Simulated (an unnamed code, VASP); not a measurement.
# Cross-check of Te2Mo between VASP and the unnamed code, part 2 of 2

Wanted: the spread between two codes on one cell, functional and k mesh. Of the first pair: The structure shown is the start of the unnamed-code relaxation below; VASP solves that cell, so the two are compared at the walk's first step.

VASP 6.6.1 and the unnamed code.

So far: The starting structure; the unnamed code: relaxation, PBE; VASP: single point, PBE, start cell, pair 1.

**3. VASP: single point, PBE, start cell, pair 1 (continued)**

Level of this step: PBE, no spin polarisation; plane waves and PAW (Mo_sv, Te) (VASP).

Numbers of over 12 decimals in the logs are rounded to 6 here.

From OUTCAR (step 3):

```text
ion  position               nearest neighbor table
   1  0.333  0.667  0.285-   3 2.99   2 2.99   3 2.99   3 2.99   2 2.99   2 2.99
   2  0.667  0.333  0.347-   1 2.99   1 2.99   1 2.99
   3  0.667  0.333  0.224-   1 2.99   1 2.99   1 2.99

  LATTYP: Found a hexagonal cell.
 ALAT       =     3.9606500000
 C/A-ratio  =     7.9618706525

 Subroutine GETGRP returns: Found 12 space group operations
 (whereof  6 operations were pure point group operations)

The static configuration has the point symmetry C_3v.
 The point group associated with its full space group is D_3h.

 Found      7 irreducible k-points:

   k-points           NKPTS =      7   k-points in BZ     NKDIM =      7   number of bands    NBANDS=     19

   dimension x,y,z NGX =    28 NGY =   28 NGZ =  210
   dimension x,y,z NGXF=    56 NGYF=   56 NGZF=  420

   ENCUT  =  400.0 eV  29.40 Ry    5.42 a.u.   6.46  6.46 51.42*2*pi/ulx,y,z

   NELECT =      26.0000    total number of electrons

 k-points in reciprocal lattice and weights: Automatic mesh
   0.00000000  0.00000000  0.00000000       0.028
   0.16666667 -0.00000000  0.00000000       0.167
   0.33333333 -0.00000000  0.00000000       0.167
   0.50000000 -0.00000000  0.00000000       0.083
   0.16666667  0.16666667  0.00000000       0.167
   0.33333333  0.16666667  0.00000000       0.333
   0.33333333  0.33333333  0.00000000       0.056

 dipolmoment           0.000000      0.000000      0.000009 electrons x Angstroem

 average (electrostatic) potential at core
       1 -84.6406       2 -96.7991       3 -96.7991

 E-fermi :  -2.4032

 k-point     1 :       0.0000    0.0000    0.0000
  band No.  band energies     occupation
    ...
      9      -4.0419      2.00000
     10      -3.8589      2.00000
     11      -3.5244      2.00000
     12      -3.5244      2.00000
     13      -2.8110      2.00000
     14      -0.7936      0.00000
     15      -0.7936      0.00000
     16      -0.7048      0.00000
     17      -0.7048      0.00000
     18       1.0100      0.00000
    ...

 k-point     2 :       0.1667   -0.0000    0.0000
  band No.  band energies     occupation
    ...
      9      -4.3737      2.00000
     10      -3.8780      2.00000
     11      -3.8230      2.00000
     12      -3.4570      2.00000
     13      -2.9513      2.00000
     14      -1.3784      0.00000
     15      -1.3052      0.00000
     16      -1.0735      0.00000
     17      -0.5968      0.00000
     18       1.7126      0.00000
    ...

 k-point     3 :       0.3333   -0.0000    0.0000
  band No.  band energies     occupation
    ...
      9      -5.3667      2.00000
     10      -4.2955      2.00000
     11      -3.8513      2.00000
     12      -3.5202      2.00000
     13      -3.2053      2.00000
     14      -1.6470      0.00000
     15      -1.6303      0.00000
     16      -0.8889      0.00000
     17      -0.3498      0.00000
     18       1.8597      0.00000
    ...

  Total       -8.4899404     -8.4899378     -8.7141062     -0.0000000      0.0000000      0.0000000
  in kB      -31.7519309    -31.7519214    -32.5902994     -0.0000000      0.0000000      0.0000000
  external PRESSURE =     -32.0313839 kB  Pullay stress =       0.0000000 kB

  energy-cutoff  :      400.00
  volume of cell :      428.40
      direct lattice vectors                 reciprocal lattice vectors
     3.960650000  0.000000000  0.000000000     0.252483809  0.145771617  0.000000000
    -1.980325000  3.430023000  0.000000000     0.000000000  0.291543235  0.000000000
     0.000000000  0.000000000 31.534183000     0.000000000  0.000000000  0.031711619

 POSITION                                       TOTAL-FORCE (eV/Angst)
 -----------------------------------------------------------------------------------
     -0.00000      2.28668      9.00000         0.000000      0.000000      0.000000
      1.98032      1.14334     10.93355        -0.000000      0.000000     -2.225332
      1.98032      1.14334      7.06645        -0.000000      0.000000      2.225332
 -----------------------------------------------------------------------------------
    total drift:                                0.000001     -0.000006      0.000139

  FREE ENERGIE OF THE ION-ELECTRON SYSTEM (eV)
  ---------------------------------------------------
  free  energy   TOTEN  =       -16.6609927632 eV

  energy  without entropy=      -16.6609927514  energy(sigma->0) =      -16.66099276

 vacuum level on the upper side and lower side of the slab         2.268         2.268

 total charge
# of ion       s       p       d       tot
------------------------------------------
    1        2.205   6.069   3.689  11.962
    2        1.387   1.870   0.027   3.284
    3        1.387   1.870   0.027   3.284
--------------------------------------------------
tot          4.979   9.809   3.743  18.531

[... 3 further parts left out ...]
```

This run has no spin polarisation, so a moment on Mo, if there is one, isn't seen.

**4. Side by side**

Known differences besides the potentials themselves: the unnamed code cuts the interaction across the vacuum, VASP repeats the sheet with a dipole correction (LDIPOL); the data sets hold 46 valence electrons in the unnamed code (on its default PAW (the set named soft_2) files) and 26 in VASP; the cutoff is 420 eV in the unnamed code and 400 eV in VASP. Total energies have different zeros and are not compared.

Forces (eV/Å; atoms numbered as in POSCAR):

```tsv
atom	unnamed code x, y, z	VASP x, y, z
Mo1	0.000, 0.000, 0.000	0.000, 0.000, 0.000
Te2	0.000, 0.000, -2.232	0.000, 0.000, -2.225
Te3	0.000, 0.000, 2.232	0.000, 0.000, 2.225
```

The forces differ by 3.2 meV/Å r.m.s., which is 0.3 % of the r.m.s. force of 1.049 eV/Å (both taken over all components). Where the cell holds vacuum, a pressure given here is an average over it and none of the material.

**5. The unnamed code: relaxation, PBE**

This run makes the geometry at which the two programs are then compared.

The structure compared here is the end of the unnamed-code relaxation.

This is the run of step 2 again, met here at its other cell.

**6. VASP: single point, PBE, relaxed cell, pair 2**

The same cell, functional, mesh and smearing now go to VASP, with its own data sets.

The input, INCAR:

```
SYSTEM = Te2Mo
PREC = Accurate
ENCUT = 400
EDIFF = 1E-06
NELM = 120
ISMEAR = -1
SIGMA = 0.02
LREAL = .FALSE.
ALGO = Normal
GGA = PE
NBANDS = 19
LASPH = .TRUE.
LORBIT = 11
LWAVE = .FALSE.
LCHARG = .FALSE.
ISIF = 2
LDIPOL = .TRUE.
IDIPOL = 3
DIPOL = 0.5 0.5 0.285
LVHAR = .TRUE.
GGA_COMPAT = .FALSE.
EFERMI = MIDGAP
NELMDL = -8
```

The input, POSCAR:

```
Te2Mo
1.0
    3.5550795536      0.0000000000      0.0000000000
   -1.7775397768      3.0787892059      0.0000000000
    0.0000000000      0.0000000000     31.5341825584
Mo Te
1 2
Direct
    0.3333333333      0.6666666667      0.2854045759
    0.6666666666      0.3333333334      0.3427368157
    0.6666666666      0.3333333334      0.2280723362
```

The input, KPOINTS:

```
Automatic mesh
0
Gamma
6 6 1
0 0 0
```

PAW data sets: Mo_sv and Te (PBE family, release 64).

On the command line:

```sh
mpirun -np 1 vasp_std
```

Output:

```text
[... set-up lines as in an earlier step ...]
 entering main loop
       N       E                     dE             d eps       ncg     rms          rms(c)
DAV:   1     0.119228638529E+03    0.11923E+03   -0.10923E+04   378   0.803E+02
DAV:   2    -0.808118027183E+01   -0.12731E+03   -0.12433E+03   392   0.177E+02
DAV:   3    -0.184764304426E+02   -0.10395E+02   -0.10306E+02   372   0.445E+01
DAV:   4    -0.187003287787E+02   -0.22390E+00   -0.22337E+00   392   0.679E+00
[...]
DAV:  23    -0.180209738808E+02   -0.71252E-05   -0.15676E-07   242   0.132E-03    0.680E-04
DAV:  24    -0.180209760166E+02   -0.21359E-05   -0.31527E-08   182   0.691E-04    0.267E-04
DAV:  25    -0.180209768466E+02   -0.82994E-06   -0.63965E-09   172   0.320E-04
   1 F= -.18020977E+02 E0= -.18020977E+02  d E =-.264132E-12
```

Hardware: 1 MPI rank of AMD EPYC 9B14 (Zen 4), shared host.

OUTCAR, selected parts (step 6):

```text
  Total       -0.1074794     -0.1074794     -0.0449911      0.0000000      0.0000000      0.0000000
  in kB       -0.4989132     -0.4989132     -0.2088460      0.0000000      0.0000000      0.0000000
  external PRESSURE =      -0.4022242 kB  Pullay stress =       0.0000000 kB

 POSITION                                       TOTAL-FORCE (eV/Angst)
 -----------------------------------------------------------------------------------
     -0.00000      2.05253      9.00000         0.000000     -0.000000     -0.000000
      1.77754      1.02626     10.80793        -0.000000      0.000000      0.018276
      1.77754      1.02626      7.19207        -0.000000      0.000000     -0.018276
 -----------------------------------------------------------------------------------
    total drift:                                0.000001     -0.000000      0.000150

  FREE ENERGIE OF THE ION-ELECTRON SYSTEM (eV)
  ---------------------------------------------------
  free  energy   TOTEN  =       -18.0209768466 eV

  energy  without entropy=      -18.0209768466  energy(sigma->0) =      -18.02097685

[... 1 part as in an earlier step ...]

[... 2 further parts left out ...]
[key lines of the parts left out:]
E-fermi :  -1.5486
```

**7. Differences**

What differs besides the data sets and the points named for the pairs above, as far as they apply: the data sets hold 46 valence electrons in the unnamed code (on its default PAW (the set named soft_2) files) and 26 in VASP. Total energies have different zeros and are not compared.

Both answers:

```tsv
quantity	unnamed code	VASP	difference
gap on the k mesh (eV)	1.076	1.075	+0.001
```

The largest component of a force difference here is 14 meV/Å. A gap on the mesh is an upper bound, since the band edges may lie between its points. Where the cell holds vacuum, a pressure given here is an average over it and none of the material.

**8. What came out**

```
r.m.s. force difference (single point, PBE, start cell, pair 1)           : 0.31 % of the r.m.s. force
difference in gap on the k mesh (single point, PBE, relaxed cell, pair 2) : 9.6e-4 eV
r.m.s. force difference (single point, PBE, relaxed cell, pair 2)         : 6.8 meV/Å
```

**Reading.** The r.m.s. force difference is 6.8 meV/Å (single point, PBE, relaxed cell, pair 2), within the 12 meV/Å picked in this series as the mark of a large difference. The data sets hold unlike numbers of valence electrons (46 in the unnamed code and 26 in VASP), so part of the differences may come from the potentials. How closely two codes agree says nothing of how well the functional describes the real material.

[Lines on the potential files, build, host, timing and source positions are cut from VASP's logs without a mark.]

[Logs are printed without paths, hosts, clocks, repeated set-up lines and the standing remarks that a program may print on its own settings, such as how far it seeks lower states.]

[Hosts, paths, dates, database ids (printed as entryN), source tags and the programs' standing remarks are cut or masked in the printed files.]

[VASP runs that did not converge can be left out without a line of their own.]
